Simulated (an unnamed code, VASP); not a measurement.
## Ti2NCl2 (Ti2NCl2 MXene bilayer, AB): VASP beside the unnamed code

One calculation is typed for both programs; each brings its own data sets. How far apart do they land? Of the first pair: The structure shown is the start of the unnamed-code relaxation below; VASP solves that cell, so the two are compared at the walk's first step.

Program: the unnamed code. Level of theory: plane waves, with VASP 6.6.1 beside it; PBE with D3(BJ). Results are calculated unless marked as measured.

### 1. Starting point

The cell holds 10 atoms: 4 Cl, 4 Ti and 2 N. Cell: a = 3.029 Å, b = 3.029 Å, c = 60.601 Å, α = 90.0°, β = 90.0°, γ = 120.0°. Vacuum lies along c.

### 2. The unnamed code: relaxation, PBE with D3(BJ)

The unnamed code runs on its default PAW (the set named soft_2) files.

The two programs are compared at the cell with which this relaxation starts, whose forces are those of its first step.

File input.yaml:

```yaml
crystal:
  lattice:
    - [3.02874, 0.0, 0.0]
    - [-1.51437, 2.6229657815, 0.0]
    - [0.0, 0.0, 60.6013324684]
  atoms:
    - { symbol: Cl, position: [0.3333333333, 0.6666666667, 0.37787948] }
    - { symbol: Ti, position: [0.6666666667, 0.3333333333, 0.406431212], spin: 1.0 }
    - { symbol: "N", position: [0.0, 0.0, 0.4261512423] }
    - { symbol: Ti, position: [0.3333333333, 0.6666666667, 0.4458712726], spin: 1.0 }
    - { symbol: Cl, position: [0.6666666667, 0.3333333333, 0.4744230046] }
    - { symbol: Cl, position: [0.6666666667, 0.3333333333, 0.5255769954] }
    - { symbol: Ti, position: [0.0, 0.0, 0.5541287274], spin: -1.0 }
    - { symbol: "N", position: [0.3333333333, 0.6666666667, 0.5738487577] }
    - { symbol: Ti, position: [0.6666666667, 0.3333333333, 0.593568788], spin: -1.0 }
    - { symbol: Cl, position: [0.0, 0.0, 0.62212052] }
  periodic: [true, true, false]
magnetization:
  spin_polarized: true
kpoints:
  mp_grid: { grid: [12, 12, 1] }
hamiltonian:
  xc: pbe
  dispersion: d3bj
scf:
  occupations: { method: fermi_dirac, width: 0.05 }
  convergence: { dr2_threshold: 1.0e-09 }
relax:
  f_tol: 0.004
  max_steps: 90
  cell: {}
output:
  write_potential: true
  write_density: true
  volumetric_format: npy
```

Command:

```bash
> dft run input.yaml --threads 4 --pin off --max-ram 12288MiB --backend cpu --events-out ev --progress --plain --runs-dir out
```

Numbers of over 12 decimals in the logs are rounded to 6 here.

Output:

```text
Warning: relax.cell: scf.convergence.dr2_threshold = 1e-9 eV is looser than the 1.6257358084e-10 eV advised for a relaxation that steers and ends on the stress (1e-10 eV for each atom of the cell: 10, times the square of relax.cell.stress_2d_tol = 0.05 N/m over 24.8 Å (the atoms' height at the walk's start and 5 Å past either face), 2.016e-2 GPa, over a crystal's default 0.05). What an SCF threshold leaves in a stress goes as its square root, and in the free energy as the threshold itself, and one threshold admits the most on a small cell: [figures from the program's tests cut] Set scf.convergence.dr2_threshold to 1.6257358084e-10 eV or tighter. [rest of the remark cut]
Engine: dft, x86_64-unknown-linux-gnu
Pseudopotentials: kind: paw
Pseudopotential: Cl, paw, valence charge 7, recommended cutoff 420 eV (normal), Cl.paw
Pseudopotential: Ti, paw, valence charge 12, recommended cutoff 420 eV (normal), Ti.paw
Pseudopotential: N, paw, valence charge 5, recommended cutoff 420 eV (normal), N.paw
Functional definition: PBE
  parameter kappa = 0.804
  parameter beta = 0.066725
  exchange = pbe_x(kappa = kappa, mu = beta*pi^2/3)
  correlation = pbe_c(beta = beta)
Crystal: 10 atoms, lattice volume = 481.434 Å³
Basis set: ecut = 420 eV, 9287 PW (Γ), exchange–correlation on 48×48×864 points (8 copies of the dense FFT grid, shifted against one another)
Bands: 55, of which v1, the nominal top of the filled ones, is band 43 counted from 1 (42 counted from 0)
Symmetry: 6 space group operations
Space group: P3m1 (ITA 156), of the structure as read, at distance tolerance 7.8e-5 Å
Magnetic group: BNS 164.87 (UNI 1317), of the structure as read, at distance tolerance 7.8e-5 Å
k-points: 19 of 144 (time reversal used)
Non-local potential: Cl, projectors of the file, l = 0: 2, l = 1: 2, l = 2: 2
Non-local potential: Ti, projectors of the file, l = 0: 3, l = 1: 2, l = 2: 3, l = 3: 1
Non-local potential: N, projectors of the file, l = 0: 2, l = 1: 2, l = 2: 1
PAW form: soft (Blöchl's): semilocal exchange-correlation on the pseudo side does not see the compensation charge
PAW one-centre angular grid: Cl, 110 points (default); XC on 64 Gauss nodes
PAW one-centre angular grid: Ti, 590 points (default); XC on 64 Gauss nodes
PAW one-centre angular grid: N, 110 points (default); XC on 64 Gauss nodes
Initial density: superposition of atomic densities (neutral atoms: chi_scale 0, normalization atom)
Starting moments: Σ|m| = 4 μB on 4 of 10 sites
Starting magnetic order: antiferromagnet; an inversion exchanges its spin sublattices: spin-degenerate at every k-point
Initial wavefunctions: pseudopotential atomic-orbital guess
Functional: x = pbe(κ = 0.804, μ = 0.219515), c = pbe(β = 0.066725)
SCF iter   1: F=—  HF=-15110.499955 eV  |F-HF|=—  |Δ(HF+E_count)|=         —  Δρ=3.16e-2 (↑3.16e-2 ↓3.16e-2)  dr2=3.50e1  dr2_m=5.70e-1  M=-0.000 μB ∫|m|=2.152 μB  β_m=0.30  ethr=3.10e-3  ⟨swp⟩=10.8  Hψ=12784  notcnv=0
Mixer restart at iter 1: flushing history
preconditioner: auto → LDOS  [metal: Δε(μ)=0.019 eV  Ē_g=9.923 eV  σ=0.050 eV  W_gap=0.10  n_scr=38 (ndim 8)  ℏωp=12.4 eV  f_vac=0.698  D(μ)=3.99/eV (n_scr^D=22)]
spin=Collinear: LDOS preconditioning applied to the charge; magnetization (m = ρ↑ − ρ↓) channel mixes plain (no charge-response kernel on spin).
SCF iter   2: F=—  HF=-15106.131261 eV  |F-HF|=—  |Δ(HF+E_count)|=    4.37e0  Δρ=2.19e-2 (↑2.18e-2 ↓2.19e-2)  dr2=1.46e1  dr2_m=3.63e-1  M=-0.000 μB ∫|m|=1.883 μB  β_m=0.55  ethr=3.10e-3  ⟨swp⟩=3.4  Hψ=4474  notcnv=0  defer=84
SCF iter   3: F=—  HF=-15103.156011 eV  |F-HF|=—  |Δ(HF+E_count)|=    2.98e0  Δρ=5.67e-3 (↑5.66e-3 ↓5.67e-3)  dr2=1.28e-1  dr2_m=9.85e-2  M=-0.000 μB ∫|m|=1.062 μB  β_m=0.55  ethr=3.10e-3  ⟨swp⟩=4.4  Hψ=5005  notcnv=0  defer=62
SCF iter   4: F=—  HF=-15103.402929 eV  |F-HF|=—  |Δ(HF+E_count)|=         —  Δρ=5.47e-3 (↑5.47e-3 ↓5.47e-3)  dr2=1.45e-2  dr2_m=1.27e-1  M=0.000 μB ∫|m|=0.375 μB  β_m=0.55  ethr=1.49e-4  ⟨swp⟩=5.2  Hψ=6007  notcnv=0  defer=32
SCF iter   5: F=—  HF=-15103.398626 eV  |F-HF|=—  |Δ(HF+E_count)|=   4.30e-3  Δρ=2.77e-3 (↑2.77e-3 ↓2.77e-3)  dr2=9.11e-3  dr2_m=3.17e-2  M=0.000 μB ∫|m|=0.224 μB  β_m=0.76  ethr=1.69e-5  ⟨swp⟩=3.2  Hψ=4688  notcnv=0  defer=32
[...]
basis re-selected at this cell: Δ(F+E_penalty+E_count) = -2.904e-4 eV, ΔP = -0.000 N/m vs the last step (what re-selecting the basis moved, of the pressure what is left beyond the Pulay correction that the steps carried, after the strain that the cell walked since its last selection, with what the two solves' SCF thresholds leave and, on support functions, any second-order correction that the steps lacked; it is no m [...]
WARN: The input density's exchange-correlation potential varies sharply where the density is thin. Do not read a vacuum level from v_tot or v_xc, or from such a field of the output density. On a cell that repeats whose density bears no net charge and no dipole along the vacuum's axis use v_es (v_loc + v_h of the components); under efield.dipole_correction with no amplitude use v_es + v_field, which holds any external [...]
SCF converged after 5 iterations
Magnetization: -0.0000 μB (43.0000 up, 43.0000 down)
Absolute magnetization: 0.0000 μB (∫|ρ↑−ρ↓|, with the PAW one-centre terms)
Spin contamination: 0.0000 ħ² per cell (⟨S²⟩ above its minimum at these occupations)
Per-site moments (μB) at R_I (Å): [(-1.502461195410968e-8, 1.029744), (-2.8886512615635383e-7, 0.869500), (1.3803346587569048e-7, 0.869500), (-2.805535602067714e-7, 0.869655), (-1.2887409599976122e-8, 1.028288), (1.1708087064391115e-8, 1.028288), (2.66092557557371e-7, 0.869655), (-1.4825473007150859e-7, 0.869500), (2.778568131742024e-7, 0.869500), (1.2714997092223838e-8, 1.029744)]
Free energy (F): -15104.513420 eV
Harris-Foulkes:  -15104.513420 eV  (|F-HF|=5.81e-8)
Internal energy: -15104.479558 eV  (E = F + TS)
E sigma→0 (E₀):  -15104.496489 eV
Entropy (-TS):   -0.033862 eV (-3.386 meV/atom)
Fermi energy:    -4.261966 eV
--- Per-component energies (eV) ---
  E_band       = -2039.683715
  E_kinetic    = 2011.503524
  E_local      = -738809.007950  (includes V_loc(G=0)·N_el)
  E_nonlocal   = 235.386418
  E_hartree    = 368185.423921
  E_xc         = -946.628993
  E_vxc        = -1139.979574  (∫ρ·V_xc dr)
  E_paw        = -7081.788890  (= ΣΔE_a)
  E_vpaw       = -708.438941  (= ΣTr[D̂ρ^β])
  E_aug_tail   = 0.000943  (compensation charges beyond the density's cutoff)
  E_ewald      = 361304.019671
  E_disp       = -3.388203  (pairwise vdW)
  E_smearing   = -0.033862  (= −TS)
  E_closure    = 0.000000  (closes the sum)
  Σ components = -15104.513420   (vs F -15104.513420, Δ=0.00e0)
--- Forces (eV/Å), atoms counted from 1 ---
  atom   1  Cl     0.00000000    -0.00000000    -0.00042626
  atom   2  Ti    -0.00000000     0.00000000    -0.00254621
  atom   3  N      0.00000000    -0.00000000    -0.00061243
  atom   4  Ti     0.00000000    -0.00000000     0.00141782
  atom   5  Cl    -0.00000000    -0.00000000     0.00297545
  atom   6  Cl     0.00000000    -0.00000000    -0.00297562
  atom   7  Ti    -0.00000000     0.00000000    -0.00141220
  atom   8  N     -0.00000000     0.00000000     0.00061294
  atom   9  Ti     0.00000000    -0.00000000     0.00254113
  atom  10  Cl    -0.00000000     0.00000000     0.00042656
  max |Σ_I F_I| component: 1.18e-6 eV/Å
--- 2D stress c σ (N/m, compression-positive) ---
        0.039108      -0.000000      -0.000000
       -0.000000       0.039108      -0.000000
       -0.000000      -0.000000       0.000000
  P = ½ c Tr σ = 0.0391 N/m
--- Band table (eV; the first three rows and the last of 38) ---
  k-point 0 ↑: bands = [... 39 lower, -7.1966, -5.0187, -5.0187, -5.0186, -5.0186, -3.8797, -3.8461, -3.0645, ... 8 higher]
  k-point 1 ↑: bands = [... 39 lower, -7.3395, -5.1020, -5.0986, -4.8817, -4.8800, -3.8772, -3.8443, -3.2213, ... 8 higher]
  k-point 2 ↑: bands = [... 39 lower, -7.6420, -5.4145, -5.3992, -4.5551, -4.5514, -3.8729, -3.8381, -3.3180, ... 8 higher]
  k-point 18 ↓: bands = [... 39 lower, -8.8280, -4.3662, -4.3260, -4.3260, -4.2800, -4.2800, -4.2788, -2.4690, ... 8 higher]
  the weakly bound empty levels are not read free of the cell's end (no_gap_told)
--- Relaxed structure (6 steps of the walk, 6 accepted, 2 SCFs on fresh bases) ---
  F+E_penalty+E_count = -15104.51342024 eV   max|allowed force component| = 2.976e-3 eV/Å   (the final SCF, on the basis selected at the relaxed cell)
  cell:  # Å, volume = 537.0238 Å³
    - [3.198824, 6.294375118150499e-18, 0]
    - [-1.599412, 2.770263, 0]
    - [0, 0, 60.6013324684]
  atoms:
    - { symbol: Cl, position: [0.333333, 0.666667, 0.382836] }
    - { symbol: Ti, position: [0.666667, 0.333333, 0.410551] }
    - { symbol: N, position: [-1.6900475732554105e-17, -2.2204460492583932e-17, 0.427317] }
    - { symbol: Ti, position: [0.333333, 0.666667, 0.444096] }
    - { symbol: Cl, position: [0.666667, 0.333333, 0.471724] }
    - { symbol: Cl, position: [0.666667, 0.333333, 0.528276] }
    - { symbol: Ti, position: [-1.644869675359241e-17, -2.2204460492583913e-17, 0.555904] }
    - { symbol: N, position: [0.333333, 0.666667, 0.572683] }
    - { symbol: Ti, position: [0.666667, 0.333333, 0.589449] }
    - { symbol: Cl, position: [-2.143370466317441e-17, -2.22044604925839e-17, 0.617164] }
```

Elapsed: 3.4 min, on 4 threads of Intel Xeon Platinum 8488C (Sapphire Rapids), shared host; peak memory 1.7 GiB.

(Part 1 of 2 ends here.)

[Lines on the potential files, build, host, timing and source positions are cut from VASP's logs without a mark.]

[Logs are printed without paths, hosts, clocks, repeated set-up lines and the standing remarks that a program may print on its own settings, such as how far it seeks lower states.]

[Hosts, paths, dates, database ids (printed as entryN), source tags and the programs' standing remarks are cut or masked in the printed files.]

[VASP runs that did not converge can be left out without a line of their own.]
